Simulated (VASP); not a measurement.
Method: r2SCAN meta-GGA with spin-orbit coupling, VASP's PBE PAW potentials (set 64) (plane waves; VASP).

The input files of a VASP run:

KPOINTS_OPT:
```
k-points along high-symmetry lines
8
Line-mode
Reciprocal
  0.000000   0.000000   0.000000 ! GAMMA
  0.500000  -0.500000   0.500000 ! H

  0.500000  -0.500000   0.500000 ! H
  0.000000   0.000000   0.500000 ! N

  0.000000   0.000000   0.500000 ! N
  0.000000   0.000000   0.000000 ! GAMMA

  0.000000   0.000000   0.000000 ! GAMMA
  0.250000   0.250000   0.250000 ! P

  0.250000   0.250000   0.250000 ! P
  0.500000  -0.500000   0.500000 ! H

  0.250000   0.250000   0.250000 ! P
  0.000000   0.000000   0.500000 ! N
```

### INCAR
```
SYSTEM  =  Au
PREC  =  Accurate; ENCUT  =  400; LREAL  =  .False.
LASPH  =  .True.
EDIFF  =  1E-6; NELM  =  100; ALGO  =  Normal
LMAXMIX  =  6; LMIXTAU  =  .True.
ISMEAR  =  0; SIGMA  =  0.05
METAGGA  =  R2SCAN; GGA_COMPAT  =  .False.
MAGMOM  =  0 0 0
LSORBIT  =  .True.
LWAVE  =  .False.; LCHARG  =  .False.
```

File KPOINTS:
```
Automatic mesh
0
Gamma
14 14 14
0 0 0
```

### POSCAR
```
Au
1
   -1.6374875430     1.6374875430     1.6374875430
    1.6374875430    -1.6374875430     1.6374875430
    1.6374875430     1.6374875430    -1.6374875430
Au
1
Direct
  0.0000000000   0.0000000000   0.0000000000
```

POTCAR, in this order: Au (PBE.64 set). Program: vasp_ncl.

Output

**OSZICAR**
```
       N       E                     dE             d eps       ncg     rms          rms(c)
DAV:   1     0.803161689638E-01    0.80316E-01   -0.50354E+03  4048   0.961E+02
DAV:   2    -0.540631839151E+02   -0.54144E+02   -0.51149E+02  4042   0.232E+02
DAV:   3    -0.548876629883E+02   -0.82448E+00   -0.82042E+00  4292   0.285E+01
DAV:   4    -0.548922655419E+02   -0.46026E-02   -0.46022E-02  3952   0.224E+00
DAV:   5    -0.548923222730E+02   -0.56731E-04   -0.56732E-04  4030   0.261E-01    0.991E+00
DAV:   6    -0.504983152731E+02    0.43940E+01   -0.31455E+00  3790   0.231E+01    0.713E+00
DAV:   7    -0.507868566703E+02   -0.28854E+00   -0.19647E-01  3814   0.540E+00    0.441E+00
DAV:   8    -0.508218212695E+02   -0.34965E-01   -0.57316E-02  3822   0.271E+00    0.990E-01
DAV:   9    -0.508409848189E+02   -0.19164E-01   -0.82743E-03  3818   0.917E-01    0.144E-01
DAV:  10    -0.508429673572E+02   -0.19825E-02   -0.81421E-04  3902   0.322E-01    0.421E-02
DAV:  11    -0.508429245045E+02    0.42853E-04   -0.16222E-04  3854   0.137E-01    0.125E-02
DAV:  12    -0.508430219714E+02   -0.97467E-04   -0.34082E-05  3816   0.733E-02    0.125E-02
DAV:  13    -0.508430191905E+02    0.27809E-05   -0.28803E-06  3926   0.213E-02    0.299E-03
DAV:  14    -0.508430195126E+02   -0.32208E-06   -0.93314E-07  2108   0.118E-02
   1 F= -.50843020E+02 E0= -.50842903E+02  d E =-.232913E-03  mag=     0.0000     0.0000     0.0000
       N       E                     dE             ncg
```

OUTCAR:
```
------------------------ aborting loop because EDIFF is reached ----------------------------------------
  FORCE on cell =-STRESS in cart. coord.  units (eV):
  Direction    XX          YY          ZZ          XY          YZ          ZX
  --------------------------------------------------------------------------------------
  Total       -0.1088452     -0.1088452     -0.1088452      0.0000000      0.0000000     -0.0000000
  in kB       -9.9294657     -9.9294657     -9.9294657      0.0000000      0.0000000     -0.0000000
  external PRESSURE =      -9.9294657 kB  Pullay stress =       0.0000000 kB
  volume of cell :       17.56
      direct lattice vectors                 reciprocal lattice vectors
    -1.637487543  1.637487543  1.637487543     0.000000000  0.305345834  0.305345834
     1.637487543 -1.637487543  1.637487543     0.305345834  0.000000000  0.305345834
     1.637487543  1.637487543 -1.637487543     0.305345834  0.305345834  0.000000000
 POSITION                                       TOTAL-FORCE (eV/Angst)
 -----------------------------------------------------------------------------------
      0.00000      0.00000      0.00000        -0.000000     -0.000000      0.000000
 -----------------------------------------------------------------------------------
    total drift:                                0.000000     -0.000000      0.000000
  FREE ENERGIE OF THE ION-ELECTRON SYSTEM (eV)
  ---------------------------------------------------
  free  energy   TOTEN  =       -50.8430195126 eV

  energy  without entropy=      -50.8427866001  energy(sigma->0) =      -50.84290306

 Ion:    1  E_soc:     -0.5479589
```
(Selected blocks of OUTCAR.)

The structure comes from a computed database's Au entry (Im-3m); how it stands against other phases isn't given here. It was relaxed first.
